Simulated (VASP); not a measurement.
# A VASP 6.6.1 single-point calculation on TlPbCl3

INCAR

```
METAGGA = TPSS
LWAVE = .FALSE.
ENCUT = 520
PREC = Accurate
LCHARG = .FALSE.
EDIFF = 1E-7
ISMEAR = -1
LASPH = .TRUE.
LREAL = .FALSE.
NBANDS = 32
NELM = 82
NSW = 0
ISIF = 2
SIGMA = 0.02
IBRION = -1
```

KPOINTS

```
KPOINTS created by Atomic Simulation Environment
0
Gamma
4 4 4
0 0 0
```

POSCAR

```
Tl Pb Cl
 1.0000000000000000
     5.6256579576679870   -0.0000000000000000    0.0000000000000000
     0.0000000000000000    5.6256579576679870    0.0000000000000000
     0.0000000000000000    0.0000000000000000    5.6256579576679870
 Tl  Pb  Cl
   1   1   3
Cartesian
  0.0000000000000000 -0.0000000000000000  0.0000000000000000
  2.8128289788339940  2.8128289788339940  2.8128289788339940
  2.8128289788339940  2.8128289788339940  0.0000000000000000
  2.8128289788339940 -0.0000000000000000  2.8128289788339940
  0.0000000000000000  2.8128289788339940  2.8128289788339940
```

The recommended PBE PAW datasets give the neutral cell 48 valence electrons.

Command

```
mpirun -np 1 vasp_std
```

Q: How does this run end, and what does it give?

A: It converged. Results: gap between bands v and c on the k mesh 1.97 eV; least direct gap on the k mesh 2.18 eV; pressure 0.9 GPa. Band v is the last that the valence electrons fill when counted band by band, and c is the next.

OSZICAR

```
N       E                     dE             d eps       ncg     rms          rms(c)
DAV:   1     0.410899068179E+03    0.41090E+03   -0.22061E+04   640   0.140E+03
DAV:   2     0.155006793078E+02   -0.39540E+03   -0.36992E+03   736   0.358E+02
DAV:   3    -0.301105263217E+02   -0.45611E+02   -0.44744E+02   848   0.123E+02
DAV:   4    -0.315243071942E+02   -0.14138E+01   -0.14115E+01   720   0.259E+01
DAV:   5    -0.315851929244E+02   -0.60886E-01   -0.60877E-01   968   0.529E+00    0.621E+00
DAV:   6    -0.325732504329E+02   -0.98806E+00   -0.96163E+00   712   0.300E+01    0.389E+00
DAV:   7    -0.322048234814E+02    0.36843E+00   -0.12489E+00   888   0.700E+00    0.219E+00
DAV:   8    -0.322531183431E+02   -0.48295E-01   -0.44210E-01   832   0.313E+00    0.158E+00
DAV:   9    -0.322445292148E+02    0.85891E-02   -0.45460E-02   888   0.169E+00    0.590E-01
DAV:  10    -0.322485826467E+02   -0.40534E-02   -0.19628E-02   744   0.921E-01    0.188E-01
DAV:  11    -0.322503079651E+02   -0.17253E-02   -0.30655E-03   776   0.332E-01    0.709E-02
DAV:  12    -0.322505714893E+02   -0.26352E-03   -0.79202E-04   728   0.148E-01    0.245E-02
DAV:  13    -0.322506166183E+02   -0.45129E-04   -0.16264E-04   864   0.589E-02    0.271E-02
DAV:  14    -0.322506182337E+02   -0.16154E-05   -0.86470E-06   808   0.198E-02    0.150E-02
DAV:  15    -0.322506207465E+02   -0.25128E-05   -0.17212E-05   808   0.223E-02    0.331E-03
DAV:  16    -0.322506214103E+02   -0.66377E-06   -0.16615E-06   760   0.704E-03    0.333E-03
DAV:  17    -0.322506216610E+02   -0.25077E-06   -0.32774E-07   680   0.342E-03    0.404E-04
DAV:  18    -0.322506216912E+02   -0.30195E-07   -0.89028E-08   656   0.155E-03
   1 F= -.32250622E+02 E0= -.32250622E+02  d E =-.525034E-11
```

On sound settings PBE gives a gap of 1.75 eV on its mesh and a pressure of 0.8 GPa for the intended cell.

The VASP run behind this (5 atoms in its input) took 2.9 min of wall time on one MPI rank of Intel Xeon Platinum 8488C. The host was shared, so the time is rough.
